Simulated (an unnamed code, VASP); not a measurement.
**AlN in two plane-wave programs**

Wanted: the spread between two codes on one cell, functional and k mesh. The cell is generated by rule, not measured, and may not be a known phase. The structure shown is the end of the unnamed-code relaxation below.

Calculated with the unnamed code; plane waves, with VASP 6.6.1 beside it; LDA.

The structure was built from a prototype and need not be the compound's stable phase.

### Step 1. Starting point

The structure is tetragonal, space group I-4m2 (No. 119). The conventional cell has a = 3.217 Å, b = 3.217 Å, c = 4.082 Å, α = 90.00°, β = 90.00°, γ = 90.00°. Nearest to Al lie 4 N at 1.90 Å. Nearest to N lie 4 Al at 1.90 Å. Farther neighbours and most contacts between anions are not listed.

As a file:

```cif
data_structure
_symmetry_space_group_name_H-M 'I-4m2'
_symmetry_Int_Tables_number 119
_cell_length_a 3.2170
_cell_length_b 3.2170
_cell_length_c 4.0815
_cell_angle_alpha 90.000
_cell_angle_beta 90.000
_cell_angle_gamma 90.000
_cell_volume 42.24
loop_
_atom_site_label
_atom_site_type_symbol
_atom_site_symmetry_multiplicity
_atom_site_Wyckoff_symbol
_atom_site_fract_x
_atom_site_fract_y
_atom_site_fract_z
_atom_site_occupancy
Al1 Al 2 a 0.00000 0.00000 0.00000 1
N1 N 2 d 0.00000 0.50000 0.75000 1
```

### Step 2. The unnamed code: relaxation, LDA

The unnamed code runs on its default PAW (the set named soft_2) files.

This run makes the geometry at which the two programs are then compared.

input.yaml

```yaml
crystal:
  lattice:
    - [3.217, 0.0, 0.0]
    - [0.0, 3.217, 0.0]
    - [0.0, 0.0, 4.2953324789]
  atoms:
    - { symbol: Al, position: [0.0, 0.0, 0.0] }
    - { symbol: "N", position: [0.5, 0.0, 0.25] }
    - { symbol: Al, position: [0.5, 0.5, 0.5] }
    - { symbol: "N", position: [0.0, 0.5, 0.75] }
kpoints:
  mp_grid: { grid: [8, 8, 6] }
scf:
  occupations: { method: fixed }
  max_iter: 120
hamiltonian:
  xc: lda
output: {}
relax:
  f_tol: 0.01
  max_steps: 40
  cell: { fix: [a, b, angles] }
```

On the command line:

```bash
$ dft run input.yaml --threads 4 --pin off --max-ram 16384MiB --backend cpu --events-out ev --progress --plain --runs-dir out
```

Numbers of over 12 decimals in the logs are rounded to 6 here.

Output:

```text
Engine: dft, x86_64-unknown-linux-gnu
Pseudopotentials: kind: paw
Pseudopotential: Al, paw, valence charge 3, recommended cutoff 420 eV (normal), Al.paw
Pseudopotential: N, paw, valence charge 5, recommended cutoff 420 eV (normal), N.paw
Functional definition: SPW92
  exchange = slater_x
  correlation = pw_c
Crystal: 4 atoms, lattice volume = 44.453 Å³
Basis set: ecut = 420 eV, 855 PW (Γ)
Bands: 12, of which v1, the nominal top of the filled ones, is band 8 counted from 1 (7 counted from 0)
Symmetry: 16 space group operations
Space group: I-4m2 (ITA 119), of the structure as read, at distance tolerance 3.5e-5 Å
k-points: 60 of 384 (time reversal used)
Non-local potential: Al, projectors of the file, l = 0: 2, l = 1: 2, l = 2: 1
Non-local potential: N, projectors of the file, l = 0: 2, l = 1: 2, l = 2: 1
PAW form: soft (Blöchl's): semilocal exchange-correlation on the pseudo side does not see the compensation charge
PAW frozen core: Al, regenerated for the run's functional, and the local potential with it (the file was generated under x = pbe(κ = 0.804, μ = 0.219515), c = pbe(β = 0.066725))
PAW frozen core: N, regenerated for the run's functional, and the local potential with it (the file was generated under x = pbe(κ = 0.804, μ = 0.219515), c = pbe(β = 0.066725))
PAW one-centre angular grid: Al, 110 points (default); XC on 64 Gauss nodes
PAW one-centre angular grid: N, 110 points (default); XC on 64 Gauss nodes
Initial density: superposition of atomic densities (neutral atoms: chi_scale 0, normalization atom), corrected by the library's trained network
Initial wavefunctions: pseudopotential atomic-orbital guess
Functional: x = slater, c = lda
SCF iter   1: F=—  HF=-1779.423937 eV  |F-HF|=—  |Δ(HF+E_count)|=         —  Δρ=8.85e-3  dr2=4.14e-2  ethr=1.77e-3  ⟨swp⟩=4.8  Hψ=3991  notcnv=0  defer=89
preconditioner: auto → none  [insulator: Δε(μ)=2.788 eV  Ē_g=12.427 eV  n_scr=6 (ndim 8)  ℏωp=22.3 eV  f_vac=0.000  ε∞_Penn≈4.2]
SCF iter   2: F=—  HF=-1779.414275 eV  |F-HF|=—  |Δ(HF+E_count)|=   9.66e-3  Δρ=5.29e-3  dr2=7.76e-3  ethr=2.59e-4  ⟨swp⟩=2.5  Hψ=1668  notcnv=0  defer=120
SCF iter   3: F=—  HF=-1779.411886 eV  |F-HF|=—  |Δ(HF+E_count)|=   2.39e-3  Δρ=1.46e-3  dr2=3.82e-4  ethr=4.85e-5  ⟨swp⟩=2.0  Hψ=1214  notcnv=0  defer=117
SCF iter   4: F=—  HF=-1779.411713 eV  |F-HF|=—  |Δ(HF+E_count)|=   1.73e-4  Δρ=1.06e-4  dr2=2.02e-6  ethr=2.39e-6  ⟨swp⟩=2.6  Hψ=1229  notcnv=0  defer=119
SCF iter   5: F=—  HF=-1779.411713 eV  |F-HF|=—  |Δ(HF+E_count)|=   2.11e-7  Δρ=7.78e-6  dr2=1.39e-8  ethr=1.26e-8  ⟨swp⟩=2.3  Hψ=1189  notcnv=0  defer=5
SCF iter   6: F=-1779.411713 eV  HF=-1779.411713 eV  |F-HF|=1.64e-11  |Δ(HF+E_count)|=   1.67e-9  Δρ=4.47e-7  dr2=4.19e-11  ethr=8.71e-11  ⟨swp⟩=1.9  Hψ=2164  notcnv=0
SCF 1 converged in 6 iterations: F = -1779.411713 eV  dr2 = 4.19e-11
  greatest PAW one-centre occupation: 0.777 electrons in one spin orbital (limit 2), on the N atom at site 3 (counted from 0), in its partial waves of l = 0
relax step   1: F+E_penalty+E_count = -1779.41171288 eV  Δ(F+E_penalty+E_count) = +0.000e0 eV  max|allowed force component| = 2.021e-16 eV/Å  Δτ_max = 0.0000 Å  P = -14.969 GPa  Ω = 44.453 Å³  fix = [a, b, alpha, beta, gamma]  reactions: a -17.280, b -17.280 GPa  (6 SCF iters, dr2 threshold 1.00e-7 eV, accepted)
[...]
relax step   3: F+E_penalty+E_count = -1779.48903568 eV  Δ(F+E_penalty+E_count) = -1.925e-2 eV  max|allowed force component| = 1.678e-16 eV/Å  Δτ_max = 0.0000 Å  P = -7.256 GPa  Ω = 42.327 Å³  energy of the carried Pulay correction = +8.624e-3 eV  fix = [a, b, alpha, beta, gamma]  reactions: a -10.874, b -10.874 GPa  (5 SCF iters, dr2 threshold 4.00e-7 eV, accepted)
[...]
relax step   4: F+E_penalty+E_count = -1779.48325352 eV  Δ(F+E_penalty+E_count) = +5.782e-3 eV  max|allowed force component| = 1.670e-16 eV/Å  Δτ_max = 0.0000 Å  P = -7.500 GPa  Ω = 42.327 Å³  fix = [a, b, alpha, beta, gamma]  reactions: a -11.041, b -11.041 GPa  stress off target by 4.18e-1 GPa on what of the cell is left free  SCF on the basis re-selected at this cell (its energy is not comparable with the rows above)  (5 SCF iters)
[...]
relax step   5: F+E_penalty+E_count = -1779.48371658 eV  Δ(F+E_penalty+E_count) = -4.631e-4 eV  max|allowed force component| = 7.026e-17 eV/Å  Δτ_max = 0.0000 Å  P = -7.157 GPa  Ω = 42.240 Å³  energy of the carried Pulay correction = +3.523e-4 eV  fix = [a, b, alpha, beta, gamma]  reactions: a -10.738, b -10.738 GPa  (4 SCF iters, dr2 threshold 4.00e-7 eV, accepted)
[...]
relax step   6: F+E_penalty+E_count = -1779.48337715 eV  Δ(F+E_penalty+E_count) = +3.394e-4 eV  max|allowed force component| = 6.896e-17 eV/Å  Δτ_max = 0.0000 Å  P = -7.165 GPa  Ω = 42.240 Å³  fix = [a, b, alpha, beta, gamma]  reactions: a -10.741, b -10.741 GPa  stress off target by 1.10e-2 GPa on what of the cell is left free  SCF on the basis re-selected at this cell (its energy is not comparable with the rows above)  (4 SCF iters)
basis re-selected at this cell: Δ(F+E_penalty+E_count) = +3.394e-4 eV, ΔP = -0.008 GPa vs the last step (what re-selecting the basis moved, of the pressure what is left beyond the Pulay correction that the steps carried, after the strain that the cell walked since its last selection, with what the two solves' SCF thresholds leave and, on support functions, any second-order correction that the steps lacked; it is no m [...]
SCF converged after 4 iterations
Free energy (F): -1779.483377 eV
Harris-Foulkes:  -1779.483377 eV  (|F-HF|=3.18e-12)
Internal energy: -1779.483377 eV  (E = F + TS)
E sigma→0 (E₀):  -1779.483377 eV
Fermi energy:    6.827091 eV
--- Per-component energies (eV) ---
  E_band       = 25.305888
  E_kinetic    = 315.931588
  E_local      = -447.359594  (includes V_loc(G=0)·N_el)
  E_nonlocal   = 114.598339
  E_hartree    = 152.741502
  E_xc         = -200.570801
  E_vxc        = -214.394903  (∫ρ·V_xc dr)
  E_paw        = -1123.632006  (= ΣΔE_a)
  E_vpaw       = -48.952728  (= ΣTr[D̂ρ^β])
  E_aug_tail   = 0.000179  (compensation charges beyond the density's cutoff)
  E_ewald      = -591.464106
  E_core_change = 0.271521  (= ΣΔE_core)
  E_smearing   = -0.000000  (= −TS)
  E_closure    = 0.000000  (closes the sum)
  Σ components = -1779.483377   (vs F -1779.483377, Δ=0.00e0)
--- Forces (eV/Å), atoms counted from 1 ---
  atom   1  Al    -0.00000000    -0.00000000     0.00000000
  atom   2  N      0.00000000     0.00000000     0.00000000
  atom   3  Al    -0.00000000    -0.00000000     0.00000000
  atom   4  N      0.00000000     0.00000000    -0.00000000
  max |Σ_I F_I| component: 1.41e-16 eV/Å
--- Stress (GPa, compression-positive) ---
      -10.741495      -0.000000       0.000000
       -0.000000     -10.741495       0.000000
        0.000000       0.000000      -0.011022
  P = ⅓ Tr σ = -7.1647 GPa (-71.647 kbar)
--- Relaxed structure (4 steps of the walk, 4 accepted, 2 SCFs on fresh bases) ---
  F+E_penalty+E_count = -1779.48337715 eV   max|allowed force component| = 6.896e-17 eV/Å   (the final SCF, on the basis selected at the relaxed cell)
  cell:  # Å, volume = 42.2403 Å³
    - [3.217, 0, 0]
    - [0, 3.217, 0]
    - [0, 0, 4.081544]
  atoms:
    - { symbol: Al, position: [0, 0, 0] }
    - { symbol: N, position: [0.5, 0, 0.25] }
    - { symbol: Al, position: [0.5, 0.5, 0.5] }
    - { symbol: N, position: [0, 0.5, 0.75] }
```

Elapsed: 3.9 s, on 4 threads of Intel Xeon Platinum 8488C (Sapphire Rapids), shared host; peak memory 0.4 GiB.

### Step 3. VASP: single point, LDA

The same cell, functional (in two slightly different forms) and mesh now go to VASP, with its own data sets.

Lines of VASP's logs that name or quote its potential files are left out.

INCAR

```
SYSTEM = AlN
PREC = Accurate
ENCUT = 600
EDIFF = 1E-06
NELM = 120
ISMEAR = 0
SIGMA = 0.01
LREAL = .FALSE.
ALGO = Normal
GGA = CA
NBANDS = 14
LORBIT = 11
LWAVE = .FALSE.
LCHARG = .FALSE.
ISIF = 2
LASPH = .TRUE.
GGA_COMPAT = .FALSE.
EFERMI = MIDGAP
```

POSCAR

```
AlN
1.0
    3.2170000000      0.0000000000      0.0000000000
    0.0000000000      3.2170000000      0.0000000000
    0.0000000000      0.0000000000      4.0815437909
Al N
2 2
Direct
    0.0000000000      0.0000000000      0.0000000000
    0.5000000000      0.5000000000      0.5000000000
    0.5000000000      0.0000000000      0.2500000000
    0.0000000000      0.5000000000      0.7500000000
```

KPOINTS

```
Automatic mesh
0
Gamma
8 8 6
0 0 0
```

PAW data sets: Al and N (LDA family, release 64).

On the command line:

```bash
$ mpirun -np 1 vasp_std
```

Output:

```text
[banner, memory and clock lines left out]
running    1 mpi-ranks, on    1 nodes
 distrk:  each k-point on    1 cores,    1 groups
 distr:  one band on    1 cores,    1 groups

 POSCAR found type information on POSCAR AlN
 POSCAR found :  2 types and       4 ions
 LDA part: xc-table for (Slater(with rela. corr.)+CA(PZ))
 , standard interpolation
 POSCAR, INCAR and KPOINTS ok, starting setup
 FFT: planning ... GRIDC
 FFT: planning ... GRID_SOFT
 FFT: planning ... GRID
 WAVECAR not read
 entering main loop
       N       E                     dE             d eps       ncg     rms          rms(c)
DAV:   1     0.468381427125E+02    0.46838E+02   -0.79075E+03  1696   0.111E+03
DAV:   2    -0.336626796969E+02   -0.80501E+02   -0.74172E+02  2284   0.204E+02
DAV:   3    -0.375505804434E+02   -0.38879E+01   -0.38722E+01  2256   0.460E+01
DAV:   4    -0.375750584323E+02   -0.24478E-01   -0.24476E-01  1854   0.443E+00
DAV:   5    -0.375753115915E+02   -0.25316E-03   -0.25315E-03  2172   0.440E-01    0.121E+01
DAV:   6    -0.327225433618E+02    0.48528E+01   -0.14406E+01  1914   0.273E+01    0.431E+00
DAV:   7    -0.326782793694E+02    0.44264E-01   -0.58360E-01  1872   0.529E+00    0.273E+00
DAV:   8    -0.326216283067E+02    0.56651E-01   -0.85766E-02  1884   0.266E+00    0.390E-01
DAV:   9    -0.326179670419E+02    0.36613E-02   -0.10584E-02  2094   0.739E-01    0.229E-01
DAV:  10    -0.326181230379E+02   -0.15600E-03   -0.72229E-04  1908   0.193E-01    0.119E-01
DAV:  11    -0.326180711157E+02    0.51922E-04   -0.10161E-04  1986   0.810E-02    0.218E-02
DAV:  12    -0.326180705662E+02    0.54954E-06   -0.14365E-06  1678   0.102E-02
   1 F= -.32618071E+02 E0= -.32618071E+02  d E =0.000000E+00
```

Parts of OUTCAR (step 3):

```text
ion  position               nearest neighbor table
   1  0.000  0.000  0.000-   3 1.90   4 1.90   4 1.90   3 1.90   2 3.06   2 3.06   2 3.06   2 3.06
                             2 3.06   2 3.06   2 3.06   2 3.06
   2  0.500  0.500  0.500-   3 1.90   4 1.90   3 1.90   4 1.90   1 3.06   1 3.06   1 3.06   1 3.06
                             1 3.06   1 3.06   1 3.06   1 3.06
   3  0.500  0.000  0.250-   1 1.90   2 1.90   2 1.90   1 1.90
   4  0.000  0.500  0.750-   1 1.90   2 1.90   1 1.90   2 1.90

  LATTYP: Found a simple tetragonal cell.
 ALAT       =     3.2170000000
 C/A-ratio  =     1.2687422415

 Subroutine GETGRP returns: Found  8 space group operations
 (whereof  8 operations were pure point group operations)

The static configuration has the point symmetry D_2d.

 Found     60 irreducible k-points:

   k-points           NKPTS =     60   k-points in BZ     NKDIM =     60   number of bands    NBANDS=     14

   dimension x,y,z NGX =    28 NGY =   28 NGZ =   36
   dimension x,y,z NGXF=    56 NGYF=   56 NGZF=   72

   ENCUT  =  600.0 eV  44.10 Ry    6.64 a.u.   6.43  6.43  8.15*2*pi/ulx,y,z

   NELECT =      16.0000    total number of electrons

 k-points in reciprocal lattice and weights: Automatic mesh
   0.00000000  0.00000000  0.00000000       0.003
   0.12500000  0.00000000  0.00000000       0.010
   0.25000000  0.00000000  0.00000000       0.010
   0.37500000  0.00000000  0.00000000       0.010
   0.50000000  0.00000000  0.00000000       0.005
   0.12500000  0.12500000  0.00000000       0.010
   0.25000000  0.12500000  0.00000000       0.021
   0.37500000  0.12500000  0.00000000       0.021
   0.50000000  0.12500000  0.00000000       0.010
[...]
0.50000000  0.37500000  0.50000000       0.010
   0.50000000  0.50000000  0.50000000       0.003

 average (electrostatic) potential at core
       1 -70.1272       2 -70.1272       3 -60.0378       4 -60.0378

 E-fermi :   7.2428

 k-point     1 :       0.0000    0.0000    0.0000
  band No.  band energies     occupation
    ...
      4       3.2618      2.00000
      5       3.2618      2.00000
      6       5.5066      2.00000
      7       5.5066      2.00000
      8       5.8735      2.00000
      9       8.6121      0.00000
     10       9.6863      0.00000
     11      12.7933      0.00000
     12      17.7560      0.00000
     13      17.8987      0.00000
    ...

 k-point     2 :       0.1250    0.0000    0.0000
  band No.  band energies     occupation
    ...
      4       2.7355      2.00000
      5       3.3699      2.00000
      6       4.8198      2.00000
      7       5.4712      2.00000
      8       5.7058      2.00000
      9       9.1297      0.00000
     10      10.3270      0.00000
     11      13.3288      0.00000
     12      17.4295      0.00000
     13      17.9300      0.00000
    ...

 k-point     3 :       0.2500    0.0000    0.0000
  band No.  band energies     occupation
    ...
      4       2.0787      2.00000
      5       3.5174      2.00000
      6       3.6765      2.00000
      7       5.2130      2.00000
      8       5.3379      2.00000
      9      10.1788      0.00000
     10      11.5321      0.00000
     11      14.4561      0.00000
     12      16.4635      0.00000
     13      17.6164      0.00000
    ...

  Total       -2.7177736     -2.7177736      0.0917667      0.0000000      0.0000000      0.0000000
  in kB     -103.0854258   -103.0854258      3.4807196      0.0000000      0.0000000      0.0000000
  external PRESSURE =     -67.5633774 kB  Pullay stress =       0.0000000 kB

  energy-cutoff  :      600.00
  volume of cell :       42.24
      direct lattice vectors                 reciprocal lattice vectors
     3.217000000  0.000000000  0.000000000     0.310848617  0.000000000  0.000000000
     0.000000000  3.217000000  0.000000000     0.000000000  0.310848617  0.000000000
     0.000000000  0.000000000  4.081543791     0.000000000  0.000000000  0.245005334

 POSITION                                       TOTAL-FORCE (eV/Angst)
 -----------------------------------------------------------------------------------
      0.00000      0.00000      0.00000         0.000000     -0.000000      0.000000
      1.60850      1.60850      2.04077        -0.000000      0.000000      0.000000
      1.60850      0.00000      1.02039        -0.000000     -0.000000      0.000000
      0.00000      1.60850      3.06116        -0.000000     -0.000000     -0.000000
 -----------------------------------------------------------------------------------
    total drift:                                0.000000     -0.000000      0.000000

  FREE ENERGIE OF THE ION-ELECTRON SYSTEM (eV)
  ---------------------------------------------------
  free  energy   TOTEN  =       -32.6180705662 eV

  energy  without entropy=      -32.6180705662  energy(sigma->0) =      -32.61807057

 total charge
# of ion       s       p       d       tot
------------------------------------------
    1        0.373   0.445   0.000   0.818
    2        0.373   0.445   0.000   0.818
    3        1.207   2.589   0.000   3.796
    4        1.207   2.589   0.000   3.796
--------------------------------------------------
tot          3.160   6.068   0.000   9.228

[... 3 further parts left out ...]
```

The run ends at a pressure of -6.76 GPa.

### Step 4. Side by side

Known differences besides the potentials themselves: the two LDA forms differ slightly; fixed occupations in the unnamed code, narrow Gaussian smearing in VASP; the cutoff is 420 eV in the unnamed code and 600 eV in VASP; VASP's log shows a relativistic correction to its local exchange, the unnamed code's none; the unnamed code's pressure holds a Pulay correction, VASP's none. Total energies have different zeros and are not compared.

Compared:

```
              quantity  unnamed  VASP  difference
        pressure (GPa)   -7.16  -6.76       -0.41
gap on the k mesh (eV)   2.762  2.739      +0.024
```

A gap on the mesh is an upper bound, since the band edges may lie between its points.

### Step 5. Results

| Property | Result |
| --- | --- |
| difference in gap on the k mesh (single point, LDA) | 0.024 eV |

What this shows: The difference in gap on the k mesh is 0.024 eV (single point, LDA), within the 0.08 eV picked in this series as the mark of a large difference. Such differences can come from data sets, numerical settings and the points named under the comparisons, not from the functional's error against experiment.

[Lines on the potential files, build, host, timing and source positions are cut from VASP's logs without a mark.]

[Logs are printed without paths, hosts, clocks, repeated set-up lines and the standing remarks that a program may print on its own settings, such as how far it seeks lower states.]

[Hosts, paths, dates, database ids (printed as entryN), source tags and the programs' standing remarks are cut or masked in the printed files.]

[VASP runs that did not converge can be left out without a line of their own.]
